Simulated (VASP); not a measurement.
OSZICAR of a VASP run on Si (diamond):

**OSZICAR**
```
       N       E                     dE             d eps       ncg     rms          rms(c)
DAV:   1     0.683998683260E+00    0.68400E+00   -0.34714E+03   560   0.778E+02
DAV:   2    -0.182034505947E+02   -0.18887E+02   -0.18265E+02   888   0.888E+01
DAV:   3    -0.184153943916E+02   -0.21194E+00   -0.21194E+00   672   0.117E+01
DAV:   4    -0.184162972341E+02   -0.90284E-03   -0.90284E-03   960   0.856E-01
DAV:   5    -0.184162975940E+02   -0.35989E-06   -0.35988E-06   704   0.140E-02    0.715E+00
DAV:   6    -0.172628434490E+02    0.11535E+01   -0.18616E-01   712   0.355E+00    0.518E+00
DAV:   7    -0.183589677150E+02   -0.10961E+01   -0.90747E-01   576   0.496E+00    0.996E-01
DAV:   8    -0.168964684017E+02    0.14625E+01   -0.69216E-01   616   0.488E+00    0.139E+00
DAV:   9    -0.172307045526E+02   -0.33424E+00   -0.27201E-01   592   0.344E+00    0.175E-01
DAV:  10    -0.172409434016E+02   -0.10239E-01   -0.11001E-02   728   0.838E-01    0.900E-02
DAV:  11    -0.172404663501E+02    0.47705E-03   -0.12537E-03   624   0.284E-01    0.464E-02
DAV:  12    -0.172411692877E+02   -0.70294E-03   -0.23560E-04   640   0.163E-01    0.174E-02
DAV:  13    -0.172412732160E+02   -0.10393E-03   -0.22765E-04   592   0.158E-01    0.137E-02
DAV:  14    -0.172413118208E+02   -0.38605E-04   -0.35876E-05   672   0.564E-02    0.519E-03
DAV:  15    -0.172413146296E+02   -0.28088E-05   -0.40971E-06   704   0.273E-02    0.363E-03
DAV:  16    -0.172413149278E+02   -0.29814E-06   -0.17073E-06   616   0.157E-02
   1 F= -.10757258E+02 E0= -.10757258E+02  d E =-.107573E+02
       N       E                     dE             d eps       ncg     rms          rms(c)
DAV:   1    -0.161468803296E+02    0.10944E+01   -0.50735E+00   608   0.142E+01    0.283E+00
DAV:   2    -0.160905518025E+02    0.56329E-01   -0.15361E-01   792   0.311E+00    0.177E+00
DAV:   3    -0.160445402983E+02    0.46012E-01   -0.61685E-02   568   0.232E+00    0.541E-01
DAV:   4    -0.160731229925E+02   -0.28583E-01   -0.12293E-02   608   0.101E+00    0.481E-01
DAV:   5    -0.160633310665E+02    0.97919E-02   -0.51462E-03   640   0.670E-01    0.286E-01
DAV:   6    -0.160739883235E+02   -0.10657E-01   -0.55309E-03   560   0.621E-01    0.214E-02
DAV:   7    -0.160740300934E+02   -0.41770E-04   -0.35834E-04   624   0.211E-01    0.373E-02
DAV:   8    -0.160741134690E+02   -0.83376E-04   -0.19118E-05   688   0.589E-02    0.186E-02
DAV:   9    -0.160741581648E+02   -0.44696E-04   -0.19701E-05   576   0.592E-02    0.553E-03
DAV:  10    -0.160741580170E+02    0.14775E-06   -0.48900E-07   408   0.843E-03
   2 F= -.10555223E+02 E0= -.10555106E+02  d E =0.202035E+00
       N       E                     dE             d eps       ncg     rms          rms(c)
DAV:   1    -0.170034118271E+02   -0.92925E+00   -0.22845E+00   616   0.894E+00    0.183E+00
DAV:   2    -0.169784902398E+02    0.24922E-01   -0.10620E-01   776   0.235E+00    0.119E+00
DAV:   3    -0.169663675804E+02    0.12123E-01   -0.26126E-02   560   0.163E+00    0.274E-01
DAV:   4    -0.169766099349E+02   -0.10242E-01   -0.65012E-03   640   0.654E-01    0.295E-01
DAV:   5    -0.169713734440E+02    0.52365E-02   -0.31741E-03   592   0.473E-01    0.343E-01
DAV:   6    -0.169767440938E+02   -0.53706E-02   -0.38004E-03   560   0.489E-01    0.245E-02
DAV:   7    -0.169768436628E+02   -0.99569E-04   -0.18693E-04   600   0.148E-01    0.288E-02
DAV:   8    -0.169767977932E+02    0.45870E-04   -0.34984E-06   800   0.204E-02    0.405E-02
DAV:   9    -0.169769038506E+02   -0.10606E-03   -0.24724E-05   560   0.678E-02    0.597E-03
DAV:  10    -0.169769043796E+02   -0.52904E-06   -0.29637E-07   344   0.808E-03
   3 F= -.10815383E+02 E0= -.10815383E+02  d E =-.581254E-01
       N       E                     dE             d eps       ncg     rms          rms(c)
DAV:   1    -0.169668042216E+02    0.10100E-01   -0.53679E-04   640   0.139E-01    0.276E-02
DAV:   2    -0.169668028436E+02    0.13780E-05   -0.23232E-05   728   0.379E-02    0.176E-02
DAV:   3    -0.169668036222E+02   -0.77863E-06   -0.66535E-06   568   0.295E-02
   4 F= -.10815457E+02 E0= -.10815457E+02  d E =-.581991E-01
```

Question: Which electronic solver shows in the log?

Answer: It is blocked Davidson (ALGO = Normal, or the opening steps of other solvers). The INCAR had ALGO = Normal.

Question: Can the final energy be trusted as converged?

Answer: The run converged. It stopped with EDIFF = 1E-6, NELM = 100, NSW = 40 and EDIFFG = -0.02 after 4 ionic steps (r2SCAN meta-GGA, plane waves, VASP's PBE PAW potentials (set 64)). Energy and stress use the plane-wave basis of the starting cell.

The compound is Si in the diamond structure. This run relaxes it under an external pressure of 30 GPa. Symmetry was kept, so distortions that lower it aren't found.
